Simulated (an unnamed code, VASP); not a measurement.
**Si2WN4: VASP beside the unnamed code**

Wanted: the spread between two codes on one cell, functional and k mesh. The cell is taken from a series of runs on this material, whose earlier steps may have relaxed, scaled, displaced or heated it; both programs get it as it stands.

Calculated with the unnamed code; plane waves, with VASP 6.6.1 beside it; HSE06.

### Step 1. The starting structure

The cell holds 7 atoms: 1 W, 4 N and 2 Si. Cell: a = 2.914 Å, b = 2.914 Å, c = 37.200 Å, α = 90.0°, β = 90.0°, γ = 120.0°. Vacuum lies along c.

Structure file:

```cif
data_structure
_symmetry_space_group_name_H-M 'P 1'
_symmetry_Int_Tables_number 1
_cell_length_a 2.9140
_cell_length_b 2.9140
_cell_length_c 37.2000
_cell_angle_alpha 90.000
_cell_angle_beta 90.000
_cell_angle_gamma 120.000
_cell_volume 273.55
loop_
_atom_site_label
_atom_site_type_symbol
_atom_site_fract_x
_atom_site_fract_y
_atom_site_fract_z
_atom_site_occupancy
W1 W 0.00000 0.00000 0.50000 1
N2 N 0.33333 0.66667 0.53372 1
N3 N 0.33333 0.66667 0.46628 1
N4 N 0.66667 0.33333 0.59425 1
N5 N 0.66667 0.33333 0.40575 1
Si6 Si 0.33333 0.66667 0.58070 1
Si7 Si 0.33333 0.66667 0.41930 1
```

### Step 2. The unnamed code: single point, HSE06

The unnamed code runs on its PAW soft_1 files.

With cell and atoms fixed, the geometry can't cause a difference; cores, projectors, grids and the points listed under the comparison can.

input.yaml reads:

```yaml
crystal:
  lattice:
    - [2.9139614646, 0.0, 0.0]
    - [-1.4569807323, 2.523564654, 0.0]
    - [0.0, 0.0, 37.2]
  atoms:
    - { symbol: W, position: [0.0, 0.0, 0.5] }
    - { symbol: "N", position: [0.3333333333, 0.6666666667, 0.5337161377] }
    - { symbol: "N", position: [0.3333333333, 0.6666666667, 0.4662838623] }
    - { symbol: Si, position: [0.3333333333, 0.6666666667, 0.5806953318] }
    - { symbol: Si, position: [0.3333333333, 0.6666666667, 0.4193046682] }
    - { symbol: "N", position: [0.6666666667, 0.3333333333, 0.5942489008] }
    - { symbol: "N", position: [0.6666666667, 0.3333333333, 0.4057510992] }
  periodic: [true, true, false]
kpoints:
  mp_grid: { grid: [6, 6, 1] }
  band_path:
    path: [[0.0, 0.0, 0.0], [0.5, 0.0, 0.0], [0.3333333333, 0.3333333333, 0.0]]
    npoints: 1
hamiltonian:
  xc: hse06
  pseudopotentials: { kind: paw, paw: { folder: soft_1 } }
scf:
  occupations: { method: fixed }
  n_extra_bands: 6
output:
  eigenvalues: true
```

Started as:

```bash
> dft run input.yaml --threads 4 --pin off --max-ram 17510MiB --backend cpu --events-out ev --progress --plain --runs-dir out
```

Numbers of over 12 decimals in the logs are rounded to 6 here.

The log of the run:

```text
scf.n_extra_bands = 6 over 21 filled bands (N_el = 42.0): the run solves 27 bands
Engine: dft, aarch64-unknown-linux-gnu
Pseudopotentials: kind: paw
Pseudopotential: W, paw, valence charge 14, recommended cutoff 420 eV (normal), soft_1/W.paw
Pseudopotential: N, paw, valence charge 5, recommended cutoff 420 eV (normal), soft_1/N.paw
Pseudopotential: Si, paw, valence charge 4, recommended cutoff 420 eV (normal), soft_1/Si.paw
Functional definition: HSE06
  parameter a = 0.25
  parameter omega = 0.11/bohr
  exchange = pbe_x - a*pbe_x_sr(omega) + a*exact_x_sr(omega)
  correlation = pbe_c
davidson cushion auto → on  (no smearing: the cushion is to keep the highest requested band from converging to the state above it; pin scf.eigensolver.cushion to override)
Crystal: 7 atoms, lattice volume = 273.553 Å³
Basis set: ecut = 420 eV, 5309 PW (Γ)
Bands: 27, of which v1, the nominal top of the filled ones, is band 21 counted from 1 (20 counted from 0)
Symmetry: 12 space group operations
Space group: P-6m2 (ITA 187), of the structure as read, at distance tolerance 6.5e-5 Å
k-points: 7 of 36 (time reversal used)
Non-local potential: W, projectors of the file, l = 0: 3, l = 1: 2, l = 2: 2, l = 3: 1
Non-local potential: N, projectors of the file, l = 0: 2, l = 1: 2, l = 2: 1
Non-local potential: Si, projectors of the file, l = 0: 2, l = 1: 2, l = 2: 1
PAW form: soft (Blöchl's): semilocal exchange-correlation on the pseudo side does not see the compensation charge
PAW frozen core: W, regenerated for the run's functional, and the local potential with it (the file was generated under x = pbe(κ = 0.804, μ = 0.219515), c = pbe(β = 0.066725))
PAW frozen core: N, regenerated for the run's functional, and the local potential with it (the file was generated under x = pbe(κ = 0.804, μ = 0.219515), c = pbe(β = 0.066725))
PAW frozen core: Si, regenerated for the run's functional, and the local potential with it (the file was generated under x = pbe(κ = 0.804, μ = 0.219515), c = pbe(β = 0.066725))
PAW one-centre angular grid: W, 590 points (default); XC on 64 Gauss nodes
PAW one-centre angular grid: N, 110 points (default); XC on 64 Gauss nodes
PAW one-centre angular grid: Si, 110 points (default); XC on 64 Gauss nodes
Initial density: superposition of atomic densities (neutral atoms: chi_scale 0, normalization atom)
Initial wavefunctions: pseudopotential atomic-orbital guess
Functional: x = pbe(κ = 0.804, μ = 0.219515), c = pbe(β = 0.066725), warm-up for x = pbe(κ = 0.804, μ = 0.219515) + 0.25 (exact − pbe) at short range (hse, ω = 0.207870 Å⁻¹), c = pbe(β = 0.066725); HSE06 as pw.x's `hse` composes it (authors' and Libxc's form: `xc: wpbeh`)
iter 1 solved again at ethr=6.46e-2 eV; its pass at ethr=1.00e-1 eV (dr2=2.71e1 eV) is discarded
SCF iter   1: F=—  HF=-13207.619874 eV  |F-HF|=—  |Δ(HF+E_count)|=         —  Δρ=9.43e-2  dr2=2.71e1  ethr=6.46e-2  ⟨swp⟩=2.0  Hψ=1083  notcnv=0
preconditioner: auto → none  [insulator: Δε(μ)=2.414 eV  Ē_g=13.363 eV  n_scr=22 (ndim 8)  ℏωp=13.1 eV  f_vac=0.709]
SCF iter   2: F=—  HF=-13203.308602 eV  |F-HF|=—  |Δ(HF+E_count)|=    4.31e0  Δρ=6.93e-2  dr2=1.89e1  ethr=6.44e-2  ⟨swp⟩=3.4  Hψ=550  notcnv=0
SCF iter   3: F=—  HF=-13200.662449 eV  |F-HF|=—  |Δ(HF+E_count)|=    2.65e0  Δρ=2.20e-2  dr2=3.73e0  ethr=4.49e-2  ⟨swp⟩=4.0  Hψ=487  notcnv=0  defer=1
iter 4 solved again at ethr=7.93e-4 eV; its pass at ethr=8.87e-3 eV (dr2=3.33e-1 eV) is discarded
SCF iter   4: F=—  HF=-13200.077137 eV  |F-HF|=—  |Δ(HF+E_count)|=   5.85e-1  Δρ=1.34e-2  dr2=3.18e-1  ethr=7.93e-4  ⟨swp⟩=4.0  Hψ=903  notcnv=0  defer=1
SCF iter   5: F=—  HF=-13200.083596 eV  |F-HF|=—  |Δ(HF+E_count)|=   6.46e-3  Δρ=7.00e-3  dr2=1.60e-1  ethr=7.57e-4  ⟨swp⟩=3.3  Hψ=500  notcnv=0
SCF iter   6: F=—  HF=-13200.051312 eV  |F-HF|=—  |Δ(HF+E_count)|=   3.23e-2  Δρ=2.08e-3  dr2=2.61e-2  ethr=3.81e-4  ⟨swp⟩=3.4  Hψ=455  notcnv=0
SCF iter   7: F=—  HF=-13200.047415 eV  |F-HF|=—  |Δ(HF+E_count)|=   3.90e-3  Δρ=5.16e-4  dr2=1.41e-3  ethr=6.21e-5  ⟨swp⟩=3.4  Hψ=482  notcnv=0
SCF iter   8: F=—  HF=-13200.047356 eV  |F-HF|=—  |Δ(HF+E_count)|=   5.95e-5  Δρ=1.95e-4  dr2=4.48e-4  ethr=3.35e-6  ⟨swp⟩=5.0  Hψ=596  notcnv=0
SCF iter   9: F=-13200.047141 eV  HF=-13200.047299 eV  |F-HF|=1.58e-4  |Δ(HF+E_count)|=   5.67e-5  Δρ=1.38e-4  dr2=1.71e-4  ethr=1.07e-6  ⟨swp⟩=2.7  Hψ=428  notcnv=0  defer=1
SCF 1 stopped early in 9 iterations: F = -13200.047141 eV  dr2 = 1.71e-4
  greatest PAW one-centre occupation: 0.999 electrons in one spin orbital (limit 2), on the W atom at site 0 (counted from 0), in its partial waves of l = 0
Initial density: handed on by an earlier stage of this run
Initial wavefunctions: those handed on with the density
Functional: x = pbe(κ = 0.804, μ = 0.219515) + 0.25 (exact − pbe) at short range (hse, ω = 0.207870 Å⁻¹), c = pbe(β = 0.066725); HSE06 as pw.x's `hse` composes it (authors' and Libxc's form: `xc: wpbeh`)
Exchange kernel: α = 0.2500, screened, ω = 0.2079 Å⁻¹, Wigner–Seitz truncation, v(0) = 1041.4482 eV·Å³, q-mesh 6×6×1, nearest image of the exchange supercell L = 17.48 Å, pair-density grid 15×15×180, without the augmentation charges, whose exchange is taken in its separable form by FFT convolution over the k-point mesh (sized by the pseudopotential files, 18×18×250 at the most), smooth part of the exact exchange by density-matrix convolution
Frozen-core exchange: fock
SCF iter   1: F=—  HF=-13201.787674 eV  |F-HF|=—  |Δ(HF+E_count)|=         —  Δρ=4.55e-3  dr2=6.27e-2  ethr=4.06e-6  ⟨swp⟩=10.3  Hψ=1078  notcnv=0
preconditioner: auto → none  [insulator: Δε(μ)=2.639 eV  Ē_g=13.872 eV  n_scr=22 (ndim 8)  ℏωp=13.1 eV  f_vac=0.721]
SCF iter   2: F=—  HF=-13201.769889 eV  |F-HF|=—  |Δ(HF+E_count)|=   1.78e-2  Δρ=1.56e-3  dr2=1.86e-2  ethr=4.06e-6  ⟨swp⟩=4.3  Hψ=674  notcnv=0
SCF iter   3: F=—  HF=-13201.766147 eV  |F-HF|=—  |Δ(HF+E_count)|=   3.74e-3  Δρ=2.30e-4  dr2=1.49e-3  ethr=4.06e-6  ⟨swp⟩=5.0  Hψ=645  notcnv=0
SCF iter   4: F=—  HF=-13201.779925 eV  |F-HF|=—  |Δ(HF+E_count)|=   1.38e-2  Δρ=3.24e-4  dr2=2.50e-4  ethr=6.82e-7  ⟨swp⟩=5.7  Hψ=792  notcnv=0
SCF iter   5: F=—  HF=-13201.779835 eV  |F-HF|=—  |Δ(HF+E_count)|=   8.99e-5  Δρ=5.37e-5  dr2=3.28e-5  ethr=5.61e-7  ⟨swp⟩=3.3  Hψ=474  notcnv=0
SCF iter   6: F=-13201.780064 eV  HF=-13201.780071 eV  |F-HF|=7.16e-6  |Δ(HF+E_count)|=   2.35e-4  Δρ=6.45e-5  dr2=1.07e-5  ethr=1.82e-8  ⟨swp⟩=6.3  Hψ=816  notcnv=0  defer=2
SCF 2 stopped early in 6 iterations: F = -13201.780064 eV  dr2 = 1.07e-5
  greatest PAW one-centre occupation: 1.000 electrons in one spin orbital (limit 2), on the W atom at site 0 (counted from 0), in its partial waves of l = 0
hybrid outer 1: dexx = +1.584e-2 eV, tail = 4.75e-5 eV
Exchange kernel: α = 0.2500, screened, ω = 0.2079 Å⁻¹, Wigner–Seitz truncation, v(0) = 1041.4482 eV·Å³, q-mesh 6×6×1, nearest image of the exchange supercell L = 17.48 Å, pair-density grid 15×15×180, without the augmentation charges, whose exchange is taken in its separable form by FFT convolution over the k-point mesh (sized by the pseudopotential files, 18×18×250 at the most), smooth part of the exact exchange by density-matrix convolution
Frozen-core exchange: fock
SCF iter   1: F=—  HF=-13201.779980 eV  |F-HF|=—  |Δ(HF+E_count)|=         —  Δρ=2.88e-5  dr2=1.90e-6  ethr=5.65e-7  ⟨swp⟩=3.3  Hψ=436  notcnv=0
preconditioner: auto → none  [insulator: Δε(μ)=2.611 eV  Ē_g=13.812 eV  n_scr=22 (ndim 8)  ℏωp=13.1 eV  f_vac=0.721]
SCF iter   2: F=—  HF=-13201.779980 eV  |F-HF|=—  |Δ(HF+E_count)|=   1.74e-7  Δρ=1.26e-5  dr2=2.58e-7  ethr=3.36e-9  ⟨swp⟩=5.4  Hψ=691  notcnv=0
SCF iter   3: F=-13201.779980 eV  HF=-13201.779980 eV  |F-HF|=4.67e-8  |Δ(HF+E_count)|=   4.84e-7  Δρ=5.01e-6  dr2=5.61e-8  ethr=4.44e-10  ⟨swp⟩=5.6  Hψ=637  notcnv=0  defer=4
SCF 3 converged in 3 iterations: F = -13201.779980 eV  dr2 = 5.61e-8
hybrid outer 2: dexx = +7.742e-7 eV, tail = 1.29e-7 eV, Δε = 5.97e-3 eV (about 3.88e-4 eV left of the loop's levels)
NSCF: frozen V_eff on 3 k-points
hybrid SCF converged: 2 outer / 9 inner (+9 warm-up), last move |dexx| = 7.74e-7 eV, tail = 1.29e-7 eV
Stability not checked: this state was not tested for a lower state beside it, because the functional holds exact exchange (a hybrid, or Hartree-Fock), whose exchange loop this test does not read (fock_operator; see scf.lower_state_search)
Free energy (F): -13201.779980 eV
Frozen-core exchange: fock
Harris-Foulkes:  -13201.779981 eV  (|F-HF|=4.67e-8)
Internal energy: -13201.779980 eV  (E = F + TS)
E sigma→0 (E₀):  -13201.779980 eV
Fermi energy:    -5.601809 eV
--- Per-component energies (eV) ---
  E_band       = -932.427064
  E_kinetic    = 1033.237622
  E_local      = -146428.226443  (includes V_loc(G=0)·N_el)
  E_nonlocal   = 153.101725
  E_hartree    = 72629.962521
  E_xc         = -499.170048
  E_vxc        = -505.918662  (∫ρ·V_xc dr)
  E_exx        = -108.037949  (= α·E_x^exact, valence–valence)
  E_paw        = -10128.843218  (= ΣΔE_a)
  E_vpaw       = -228.504932  (= ΣTr[D̂ρ^β])
  E_aug_tail   = 0.003725  (compensation charges beyond the density's cutoff)
  E_ewald      = 70149.322244
  E_core_change = -3.130158  (= ΣΔE_core)
  E_smearing   = -0.000000  (= −TS)
  E_closure    = 0.000000  (closes the sum)
  Σ components = -13201.779980   (vs F -13201.779980, Δ=1.82e-12)
--- Band table (eV; the first three rows and the last of 7) ---
  k-point 0: bands = [... 17 lower, -8.7465, -8.7465, -8.6886, -5.6018, -1.8978, -1.8978, -1.0641, -1.0641, ... 2 higher]
  k-point 1: bands = [... 17 lower, -9.3056, -9.2761, -8.5599, -6.3314, -2.0558, -1.8712, -1.1690, -0.3003, ... 2 higher]
  k-point 2: bands = [... 17 lower, -9.5343, -8.7912, -8.5139, -7.1919, -1.6723, -1.6085, -1.3799, -0.6056, ... 2 higher]
  k-point 6: bands = [... 17 lower, -9.5159, -8.9514, -8.6132, -5.9087, -2.9904, 0.0263, 0.5419, 0.8171, ... 2 higher]
  the weakly bound empty levels are not read free of the cell's end (exact_exchange)
```

Wall time 57 s (4 threads of Arm Neoverse V1, shared host); peak memory 3.5 GiB.

### Step 3. VASP: single point, HSE06

The same cell, functional and mesh now go to VASP, with its own data sets.

Lines of VASP's logs that name or quote its potential files are left out.

The run reads the wave functions of an earlier VASP run, which isn't shown here.

INCAR reads:

```
SYSTEM = Si2WN4
PREC = Accurate
ENCUT = 520
EDIFF = 1E-06
NELM = 100
ISMEAR = 0
SIGMA = 0.01
LREAL = .FALSE.
ALGO = Normal
LHFCALC = .TRUE.
AEXX = 0.25
GGA = PE
HFSCREEN = 0.208
LASPH = .TRUE.
NBANDS = 24
PRECFOCK = Fast
LORBIT = 11
LWAVE = .FALSE.
LCHARG = .FALSE.
ISIF = 2
LDIPOL = .TRUE.
IDIPOL = 3
DIPOL = 0.5 0.5 0.5
LVHAR = .TRUE.
```

POSCAR reads:

```
Si2WN4
1.0
    2.9139614646      0.0000000000      0.0000000000
   -1.4569807323      2.5235646540      0.0000000000
    0.0000000000      0.0000000000     37.2000000000
W N Si
1 4 2
Direct
    0.0000000000      0.0000000000      0.5000000000
    0.3333333333      0.6666666667      0.5337161377
    0.3333333333      0.6666666667      0.4662838623
    0.6666666667      0.3333333333      0.5942489008
    0.6666666667      0.3333333333      0.4057510992
    0.3333333333      0.6666666667      0.5806953318
    0.3333333333      0.6666666667      0.4193046682
```

KPOINTS reads:

```
Automatic mesh
0
Gamma
6 6 1
0 0 0
```

PAW data sets: W, N and Si (PBE family, release 64).

Started as:

```bash
> export OMP_NUM_THREADS=3
> mpirun -np 1 vasp_std
```

The log of the run:

```text
[banner, memory and clock lines left out]
running    1 mpi-ranks, on    1 nodes
 distrk:  each k-point on    1 cores,    1 groups
 distr:  one band on    1 cores,    1 groups
 Offloading initialized ...    1 GPUs detected
 POSCAR found type information on POSCAR W N Si
 POSCAR found :  3 types and       7 ions
 LDA part: xc-table for (Slater+PW92), standard interpolation
 found WAVECAR, reading the header
 POSCAR, INCAR and KPOINTS ok, starting setup
 FFT: planning ... GRIDC
 FFT: planning ... GRID_SOFT
 FFT: planning ... GRID
 reading WAVECAR
 the WAVECAR file was read successfully
 initial charge from wavefunction
 entering main loop
       N       E                     dE             d eps       ncg     rms          rms(c)
DAV:   1    -0.759725729858E+02   -0.75973E+02   -0.17135E+00   424   0.127E+01    0.111E+01
DAV:   2    -0.759756220407E+02   -0.30491E-02   -0.50640E-02   424   0.144E+00    0.663E+00
DAV:   3    -0.759721948509E+02    0.34272E-02   -0.66852E-03   448   0.542E-01    0.392E+00
DAV:   4    -0.759711437692E+02    0.10511E-02   -0.18250E-03   424   0.272E-01    0.237E+00
DAV:   5    -0.759708364711E+02    0.30730E-03   -0.45007E-04   408   0.147E-01    0.140E+00
DAV:   6    -0.759707417842E+02    0.94687E-04   -0.12508E-04   440   0.906E-02    0.803E-01
DAV:   7    -0.759707203867E+02    0.21398E-04   -0.52441E-05   456   0.521E-02    0.465E-01
DAV:   8    -0.759707158066E+02    0.45801E-05   -0.79222E-06   448   0.200E-02    0.275E-01
DAV:   9    -0.759707149421E+02    0.86451E-06   -0.20703E-06   328   0.983E-03
   1 F= -.75970715E+02 E0= -.75970715E+02  d E =-.329052E-14
```

(Part 1 of 2 ends here.)

[Lines on the potential files, build, host, timing and source positions are cut from VASP's logs without a mark.]

[Logs are printed without paths, hosts, clocks, repeated set-up lines and the standing remarks that a program may print on its own settings, such as how far it seeks lower states.]

[Hosts, paths, dates, database ids (printed as entryN), source tags and the programs' standing remarks are cut or masked in the printed files.]

[VASP runs that did not converge can be left out without a line of their own.]
